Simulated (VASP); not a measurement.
All values below come from r2SCAN meta-GGA with spin-orbit coupling, VASP's PBE PAW potentials (set 64) (plane waves; VASP).

Input for VASP

INCAR:
```
ALGO  =  Normal
EDIFF  =  1E-6
ENCUT  =  520
GGA_COMPAT  =  .False.
ISMEAR  =  0
LASPH  =  .True.
LCHARG  =  .False.
LMAXMIX  =  4
LMIXTAU  =  .True.
LREAL  =  .False.
LSORBIT  =  .True.
LWAVE  =  .False.
MAGMOM  =  0 0 0 0 0 0 0 0 0 0 0 0 0 0 0
METAGGA  =  R2SCAN
NELM  =  100
PREC  =  Accurate
SIGMA  =  0.05
SYSTEM  =  Li2ZrN2
```

### KPOINTS
```
Automatic mesh
0
Gamma
7 7 4
0 0 0
```

**POSCAR**
```
Li2ZrN2
5.4323470
  0.6036159160   0.0000000000   0.0000000000
 -0.3018079580   0.5227467650   0.0000000000
  0.0000000000   0.0000000000   1.0000000658
Li Zr N
2 1 2
Cart
  0.3018082598   0.1742487474   0.3837831125
 -0.0000003018   0.3484980176   0.6162169534
  0.3018079580   0.5227467650   0.0000000000
  0.3018082598   0.1742487474   0.7767352512
 -0.0000003018   0.3484980176   0.2232648146
```

**KPOINTS_OPT**
```
k-points along high-symmetry lines
5
Line-mode
Reciprocal
  0.000000   0.000000   0.000000 ! GAMMA
  0.500000   0.000000   0.000000 ! M

  0.500000   0.000000   0.000000 ! M
  0.333333   0.333333   0.000000 ! K

  0.333333   0.333333   0.000000 ! K
  0.000000   0.000000   0.000000 ! GAMMA

  0.000000   0.000000   0.000000 ! GAMMA
  0.000000   0.000000   0.500000 ! A

  0.000000   0.000000   0.500000 ! A
  0.500000   0.000000   0.500000 ! L

  0.500000   0.000000   0.500000 ! L
  0.333333   0.333333   0.500000 ! H

  0.333333   0.333333   0.500000 ! H
  0.000000   0.000000   0.500000 ! A

  0.500000   0.000000   0.500000 ! L
  0.500000   0.000000   0.000000 ! M

  0.333333   0.333333   0.500000 ! H
  0.333333   0.333333   0.000000 ! K
```

POTCAR, in this order: Li_sv Zr_sv N (PBE.64 set). Program: vasp_ncl.

Output of the run:

OSZICAR:
```
       N       E                     dE             d eps       ncg     rms          rms(c)
DAV:   1     0.245281778234E+03    0.24528E+03   -0.14740E+04  2016   0.173E+03
DAV:   2    -0.391709038255E+02   -0.28445E+03   -0.27406E+03  2400   0.477E+02
DAV:   3    -0.669013397786E+02   -0.27730E+02   -0.27591E+02  3116   0.125E+02
DAV:   4    -0.693302599418E+02   -0.24289E+01   -0.24198E+01  3084   0.346E+01
DAV:   5    -0.694854032125E+02   -0.15514E+00   -0.15511E+00  3032   0.731E+00    0.254E+01
DAV:   6    -0.514663412920E+02    0.18019E+02   -0.30913E+01  2396   0.389E+01    0.944E+00
DAV:   7    -0.516452553820E+02   -0.17891E+00   -0.20925E+00  2392   0.116E+01    0.390E+00
DAV:   8    -0.528720093144E+02   -0.12268E+01   -0.19714E+00  2400   0.107E+01    0.227E+00
DAV:   9    -0.524835506202E+02    0.38846E+00   -0.68186E-01  2120   0.855E+00    0.710E-01
DAV:  10    -0.526185954494E+02   -0.13504E+00   -0.29018E-01  2224   0.480E+00    0.532E-01
DAV:  11    -0.525750353684E+02    0.43560E-01   -0.18994E-02  2496   0.154E+00    0.495E-01
DAV:  12    -0.526488409224E+02   -0.73806E-01   -0.81942E-02  2056   0.262E+00    0.271E-01
DAV:  13    -0.526247583395E+02    0.24083E-01   -0.10750E-02  2428   0.114E+00    0.274E-01
DAV:  14    -0.526463478753E+02   -0.21590E-01   -0.61809E-03  2080   0.803E-01    0.106E-01
DAV:  15    -0.526475922886E+02   -0.12444E-02   -0.68021E-04  2532   0.222E-01    0.638E-02
DAV:  16    -0.526512947423E+02   -0.37025E-02   -0.15114E-03  2068   0.448E-01    0.968E-03
DAV:  17    -0.526513820811E+02   -0.87339E-04   -0.79975E-05  2820   0.811E-02    0.782E-03
DAV:  18    -0.526513892732E+02   -0.71921E-05   -0.43025E-06  2448   0.203E-02    0.570E-03
DAV:  19    -0.526513912895E+02   -0.20163E-05   -0.54619E-06  2464   0.220E-02    0.333E-03
DAV:  20    -0.526513956883E+02   -0.43988E-05   -0.83593E-07  1408   0.114E-02    0.221E-03
DAV:  21    -0.526513942732E+02    0.14151E-05   -0.42754E-07  1248   0.762E-03    0.132E-03
DAV:  22    -0.526513946481E+02   -0.37494E-06   -0.17156E-07  1132   0.467E-03
   1 F= -.52651395E+02 E0= -.52651395E+02  d E =-.107136E-27  mag=    -0.0000     0.0000     0.0000
       N       E                     dE             ncg
       N       E                     dE             ncg
```

File OUTCAR:
```
------------------------ aborting loop because EDIFF is reached ----------------------------------------
  FORCE on cell =-STRESS in cart. coord.  units (eV):
  Direction    XX          YY          ZZ          XY          YZ          ZX
  --------------------------------------------------------------------------------------
  Total        0.0133436      0.0133436     -0.0049912     -0.0000000      0.0000000     -0.0000000
  in kB        0.4226376      0.4226377     -0.1580900     -0.0000000      0.0000000     -0.0000000
  external PRESSURE =       0.2290618 kB  Pullay stress =       0.0000000 kB
  volume of cell :       50.58
      direct lattice vectors                 reciprocal lattice vectors
     3.279051111  0.000000000  0.000000000     0.304966274  0.176072344  0.000000000
    -1.639525555  2.839741821  0.000000000     0.000000000  0.352144689  0.000000000
     0.000000000  0.000000000  5.432347358     0.000000000  0.000000000  0.184082485
 POSITION                                       TOTAL-FORCE (eV/Angst)
 -----------------------------------------------------------------------------------
      1.63953      0.94658      2.08484         0.000000      0.000000      0.010729
     -0.00000      1.89316      3.34750        -0.000000      0.000000     -0.010729
      0.00000      0.00000      0.00000        -0.000000      0.000000      0.000000
      1.63953      0.94658      4.21950        -0.000000      0.000000      0.001652
     -0.00000      1.89316      1.21285         0.000000      0.000000     -0.001652
 -----------------------------------------------------------------------------------
    total drift:                                0.000000      0.000000      0.000000
  FREE ENERGIE OF THE ION-ELECTRON SYSTEM (eV)
  ---------------------------------------------------
  free  energy   TOTEN  =       -52.6513946481 eV

  energy  without entropy=      -52.6513946481  energy(sigma->0) =      -52.65139465

 Ion:    1  E_soc:     -0.0000000

 Ion:    2  E_soc:     -0.0000000

 Ion:    3  E_soc:     -0.1286335

 Ion:    4  E_soc:     -0.0001160

 Ion:    5  E_soc:     -0.0001160
```
(Selected blocks of OUTCAR.)

**OUTCAR**
```
 val. band max:        5.9782787771   @ k =   0.0000   0.0000   0.0000

 cond. band min:       8.1297709983   @ k =   0.4286  -0.0000   0.5000


 Fermi energy:         6.3509625507

 k-point     1 :       0.0000    0.0000    0.0000
  band No.  band energies     occupation
      1     -43.6274      1.00000
      2     -43.6274      1.00000
      3     -39.9200      1.00000
      4     -39.9200      1.00000
      5     -39.7470      1.00000
      6     -39.7470      1.00000
      7     -22.0146      1.00000
      8     -22.0146      1.00000
      9     -20.4104      1.00000
     10     -20.4104      1.00000
     11     -20.0683      1.00000
     12     -20.0683      1.00000
     13      -8.2689      1.00000
     14      -8.2689      1.00000
     15      -6.7113      1.00000
     16      -6.7113      1.00000
     17       1.3982      1.00000
     18       1.3982      1.00000
     19       3.1256      1.00000
     20       3.1256      1.00000
     21       3.1382      1.00000
     22       3.1382      1.00000
     23       5.5748      1.00000
     24       5.5748      1.00000
     25       5.9458      1.00000
     26       5.9458      1.00000
     27       5.9783      1.00000
     28       5.9783      1.00000
     29       9.3057      0.00000
     30       9.3057      0.00000
     31       9.3085      0.00000
     32       9.3085      0.00000
     33      10.0452      0.00000
     34      10.0452      0.00000
     35      11.6613      0.00000
     36      11.6613      0.00000

 k-point     2 :       0.1429   -0.0000    0.0000
  band No.  band energies     occupation
      1     -43.6113      1.00000
      2     -43.6113      1.00000
      3     -39.9111      1.00000
      4     -39.9111      1.00000
      5     -39.7532      1.00000
      6     -39.7532      1.00000
      7     -22.0453      1.00000
      8     -22.0453      1.00000
      9     -20.4423      1.00000
     10     -20.4423      1.00000
     11     -20.1643      1.00000
     12     -20.1643      1.00000
...
```

The structure comes from a computed database's Li2ZrN2 entry (P-3m1); how it stands against other phases isn't given here. It was relaxed first.
